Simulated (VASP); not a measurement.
Level of theory: PBE GGA with D3 dispersion (Becke-Johnson damping), VASP's PBE PAW potentials (set 64) (plane waves; VASP 6.6.1).

A VASP calculation is set up with these files.

File KPOINTS:
```
Automatic mesh
0
Gamma
6 6 1
0 0 0
```

### POSCAR
```
C on Pt
1.0
  4.9200000000   0.0000000000   0.0000000000
 -2.4600000000   4.2608450000   0.0000000000
  0.0000000000   0.0000000000  24.6896390000
Pt C
12 8
direct
  0.0000000000   0.0000000000   0.3056018331
  0.3333330000   0.3336207521   0.3954974830
  0.3333330000   0.0004409582   0.4836083654
  0.0000000000   0.0000000000   0.5732771118
  0.3333330000   0.6666670000   0.3056787386
  0.6663792479   0.9997122479   0.3954974830
  0.6671079582   0.6666670000   0.4836083654
  0.3333330000   0.6666670000   0.5722519818
  0.6666670000   0.3333330000   0.3056018331
  0.0002877521   0.6666670000   0.3954974830
  0.9995590418   0.3328920418   0.4836083654
  0.6666670000   0.3333330000   0.5732771118
  0.6666670000   0.3333330000   0.6982259195
  0.4997230279   0.5002899899   0.6992710009
  0.6661000380   0.8330430101   0.6992710009
  0.4997100101   0.9994330380   0.6992710009
  0.1669439721   0.3338999620   0.6992710009
  0.0005669620   0.5002769721   0.6992710009
  0.1669569899   0.8330560279   0.6992710009
  0.0000000000   0.0000000000   0.6982259195
```

### INCAR
```
SYSTEM  =  C on Pt
PREC  =  Normal; ENCUT  =  450; LREAL  =  Auto
LASPH  =  T; SYMPREC  =  1E-4
EDIFF  =  1E-6; NELM  =  100; NELMIN  =  4
ALGO  =  Normal; LMAXMIX  =  6
ISMEAR  =  1; SIGMA  =  0.1
GGA  =  PE; IVDW  =  12
LWAVE  =  F; LCHARG  =  F; LORBIT  =  11
LVHAR  =  T
DIPOL  =  0.5 0.5 0.5
LDIPOL  =  T; IDIPOL  =  3
```

POTCAR, in this order: Pt C (PBE.64 set). Program: vasp_std. Read from the step before: WAVECAR.

The run wrote:

OUTCAR:
```
 ion  position               nearest neighbor table
   1  0.000  0.000  0.306-   6 2.76  10 2.76   2 2.76   9 2.84   5 2.84   9 2.84   9 2.84   5 2.84
                             5 2.84
   2  0.333  0.334  0.395-   3 2.72  11 2.72   7 2.72   5 2.76   1 2.76   9 2.76  10 2.84   6 2.84
                             6 2.84  10 2.84  10 2.84   6 2.84
   3  0.333  0.000  0.484-   2 2.72  10 2.72   6 2.72   8 2.74   4 2.75  12 2.75  11 2.84   7 2.84
                            11 2.84   7 2.84   7 2.84  11 2.84
   4  0.000  0.000  0.573-   3 2.75  11 2.75   7 2.75  12 2.84  12 2.84  12 2.84   8 2.84   8 2.84
                             8 2.84
   5  0.333  0.667  0.306-  10 2.76   6 2.76   2 2.76   1 2.84   9 2.84   9 2.84   1 2.84   1 2.84
                             9 2.84
   6  0.666  1.000  0.395-  11 2.72   7 2.72   3 2.72   5 2.76   1 2.76   9 2.76  10 2.84   2 2.84
                            10 2.84   2 2.84   2 2.84  10 2.84
   7  0.667  0.667  0.484-  10 2.72   6 2.72   2 2.72   8 2.74   4 2.75  12 2.75   3 2.84  11 2.84
                            11 2.84   3 2.84   3 2.84  11 2.84
   8  0.333  0.667  0.572-   3 2.74  11 2.74   7 2.74   4 2.84  12 2.84  12 2.84   4 2.84   4 2.84
                            12 2.84
   9  0.667  0.333  0.306-   6 2.76  10 2.76   2 2.76   1 2.84   5 2.84   5 2.84   1 2.84   1 2.84
                             5 2.84
  10  0.000  0.667  0.395-   7 2.72   3 2.72  11 2.72   5 2.76   1 2.76   9 2.76   6 2.84   2 2.84
                             6 2.84   2 2.84   2 2.84   6 2.84
  11  1.000  0.333  0.484-   6 2.72   2 2.72  10 2.72   8 2.74  12 2.75   4 2.75   3 2.84   7 2.84
                             3 2.84   7 2.84   7 2.84   3 2.84
  12  0.667  0.333  0.573-  11 2.75   3 2.75   7 2.75   4 2.84   4 2.84   4 2.84   8 2.84   8 2.84
                             8 2.84
...
```

File OSZICAR:
```
       N       E                     dE             d eps       ncg     rms          rms(c)
DAV:   1    -0.142615685273E+03   -0.14262E+03   -0.12891E-01  1847   0.121E+00    0.208E+00
DAV:   2    -0.151414103048E+03   -0.87984E+01   -0.27786E+01  1897   0.228E+01    0.227E+01
DAV:   3    -0.142743542636E+03    0.86706E+01   -0.11360E+01  1950   0.170E+01    0.515E+00
DAV:   4    -0.142627446566E+03    0.11610E+00   -0.66993E-01  1446   0.238E+00    0.208E+00
DAV:   5    -0.142581244438E+03    0.46202E-01   -0.16180E-01  1569   0.129E+00    0.388E-01
DAV:   6    -0.142576985037E+03    0.42594E-02   -0.19138E-02  1529   0.584E-01    0.409E-01
DAV:   7    -0.142575954617E+03    0.10304E-02   -0.86356E-03  1483   0.365E-01    0.222E-01
DAV:   8    -0.142576387494E+03   -0.43288E-03   -0.35834E-03  1395   0.214E-01    0.329E-01
DAV:   9    -0.142576246848E+03    0.14065E-03   -0.17327E-04  1393   0.466E-02    0.310E-01
DAV:  10    -0.142575759517E+03    0.48733E-03   -0.13006E-03  1566   0.141E-01    0.163E-01
DAV:  11    -0.142575470879E+03    0.28864E-03   -0.45023E-04  1410   0.921E-02    0.476E-02
DAV:  12    -0.142575495202E+03   -0.24323E-04   -0.43918E-05  1582   0.304E-02    0.475E-02
DAV:  13    -0.142575489358E+03    0.58432E-05   -0.18825E-05  1328   0.146E-02    0.412E-02
DAV:  14    -0.142575477407E+03    0.11951E-04   -0.85556E-06  1174   0.157E-02    0.279E-02
DAV:  15    -0.142575490980E+03   -0.13573E-04   -0.26494E-05  1347   0.202E-02    0.239E-02
DAV:  16    -0.142575480493E+03    0.10487E-04   -0.39886E-06  1221   0.858E-03    0.171E-02
DAV:  17    -0.142575477762E+03    0.27315E-05   -0.10526E-06   896   0.554E-03    0.130E-02
DAV:  18    -0.142575478588E+03   -0.82589E-06   -0.68066E-07   751   0.274E-03
   1 F= -.15095241E+03 E0= -.15094686E+03  d E =-.166313E-01
```

### OUTCAR
```
------------------------ aborting loop because EDIFF is reached ----------------------------------------
 Edisp (eV)   -8.37693
  FORCE on cell =-STRESS in cart. coord.  units (eV):
  Direction    XX          YY          ZZ          XY          YZ          ZX
  --------------------------------------------------------------------------------------
  Total     -16.53915   -16.53915     3.14437    -0.00000     0.00000     0.00000
  in kB     -51.19745   -51.19745     9.73350    -0.00000     0.00000     0.00000
  external pressure =      -30.89 kB  Pullay stress =        0.00 kB
  volume of cell :      517.58
      direct lattice vectors                 reciprocal lattice vectors
     4.920000000  0.000000000  0.000000000     0.203252033  0.117347615  0.000000000
    -2.460000000  4.260845000  0.000000000     0.000000000  0.234695231  0.000000000
     0.000000000  0.000000000 24.689639000     0.000000000  0.000000000  0.040502820
 POSITION                                       TOTAL-FORCE (eV/Angst)
 -----------------------------------------------------------------------------------
      0.00000      0.00000      7.54520         0.000000     -0.000000     -0.105227
      0.81929      1.42151      9.76469         0.015532     -0.026902      0.102196
      1.63891      0.00188     11.94012        -0.025487      0.044145     -0.225122
      0.00000      0.00000     14.15400         0.000000     -0.000000      0.099601
     -0.00000      2.84056      7.54710         0.000000     -0.000000     -0.120342
      0.81929      4.25962      9.76469         0.015532      0.026902      0.102196
      1.64217      2.84056     11.94012         0.050974     -0.000000     -0.225122
     -0.00000      2.84056     14.12869         0.000000     -0.000000      0.097455
      2.46000      1.42028      7.54520         0.000000     -0.000000     -0.105227
     -1.63859      2.84056      9.76469        -0.031064     -0.000000      0.102196
      4.09892      1.41840     11.94012        -0.025487     -0.044145     -0.225122
      2.46000      1.42028     14.15400         0.000000     -0.000000      0.099601
      2.46000      1.42028     17.23895         0.000000     -0.000000      0.177610
      1.22792      2.13166     17.26475         0.081447     -0.050830      0.007949
      1.22793      3.54947     17.26475         0.081447      0.050830      0.007949
     -0.00003      4.25843     17.26475         0.003296      0.095950      0.007949
     -0.00003      1.42270     17.26475         0.003296     -0.095950      0.007949
     -1.22789      2.13160     17.26475        -0.084744     -0.045120      0.007949
     -1.22789      3.54952     17.26475        -0.084744      0.045120      0.007949
      0.00000      0.00000     17.23895         0.000000     -0.000000      0.177610
 -----------------------------------------------------------------------------------
    total drift:                               -0.001863      0.001076      0.033812
  FREE ENERGIE OF THE ION-ELECTRON SYSTEM (eV)
  ---------------------------------------------------
  free  energy   TOTEN  =      -150.9524074446 eV

  energy  without entropy=     -150.9357761609  energy(sigma->0) =     -150.94686368

 total charge

# of ion       s       p       d       tot
------------------------------------------
    1        0.618   0.428   8.002   9.048
    2        0.622   0.582   8.026   9.230
    3        0.623   0.585   8.032   9.241
    4        0.620   0.438   8.028   9.087
    5        0.619   0.429   8.002   9.050
    6        0.622   0.582   8.026   9.230
    7        0.623   0.585   8.032   9.241
    8        0.624   0.441   8.031   9.097
    9        0.618   0.428   8.002   9.048
   10        0.622   0.582   8.026   9.230
   11        0.623   0.585   8.032   9.241
   12        0.620   0.438   8.028   9.087
   13        0.866   1.785   0.000   2.651
   14        0.868   1.792   0.000   2.660
   15        0.868   1.792   0.000   2.660
   16        0.868   1.792   0.000   2.660
   17        0.868   1.792   0.000   2.660
   18        0.868   1.792   0.000   2.660
   19        0.868   1.792   0.000   2.660
   20        0.866   1.785   0.000   2.651
--------------------------------------------------
tot         14.396  20.427  96.269 131.092
```
(Selected blocks of OUTCAR.)

**OUTCAR**
```
 val. band max:        1.9234645813   @ k =   0.1667   0.0000   0.0000

 cond. band min:       1.9261951674   @ k =   0.3333   0.0000   0.0000


 Fermi energy:         1.9235593223

 k-point     1 :       0.0000    0.0000    0.0000
  band No.  band energies     occupation
      1     -17.6407      2.00000
      2     -12.3738      2.00000
      3     -12.3738      2.00000
      4     -12.3500      2.00000
      5     -11.3691      2.00000
      6     -11.3301      2.00000
      7     -11.3301      2.00000
      8      -7.4995      2.00000
      9      -6.2258      2.00000
     10      -5.7171      2.00000
     11      -4.8177      2.00000
     12      -4.7584      2.00000
     13      -4.5186      2.00000
     14      -4.4900      2.00000
     15      -4.4900      2.00000
     16      -3.5618      2.00000
     17      -3.5618      2.00000
     18      -3.5500      2.00000
     19      -3.5500      2.00000
     20      -3.4820      2.00000
     21      -3.4817      2.00000
     22      -2.8553      2.00000
     23      -2.8553      2.00000
     24      -2.8112      2.00000
     25      -2.8112      2.00000
     26      -2.6128      2.00000
     27      -2.6067      2.00000
     28      -2.4804      2.00000
     29      -2.4753      2.00000
     30      -1.7090      2.00000
     31      -1.7090      2.00000
     32      -1.6980      2.00000
     33      -1.6980      2.00000
     34      -1.6596      2.00000
     35      -1.6596      2.00000
     36      -1.6368      2.00000
     37      -1.6368      2.00000
     38      -1.4319      2.00000
     39      -1.4184      2.00000
     40      -1.1846      2.00000
     41      -1.1846      2.00000
     42      -1.1160      2.00000
     43      -1.1160      2.00000
     44      -1.1031      2.00000
     45      -1.1030      2.00000
     46      -0.9918      2.00000
     47      -0.9918      2.00000
     48      -0.9407      2.00000
     49      -0.9406      2.00000
     50      -0.8600      2.00000
     51      -0.8599      2.00000
...
```

This is a static run at fixed geometry: its electronic loop converged, and forces and stress remain.  At this cut-off the stress carries a Pulay error, which pulls relaxed volumes low. Unless said otherwise, spin-orbit coupling is left out, though it shifts the bands of the heavy elements here.

The cell is a graphene sheet on a platinum slab. The platinum is stretched in the plane to fit graphene's lattice, which adds to the in-plane stress, as does the surface stress of the thin slab.
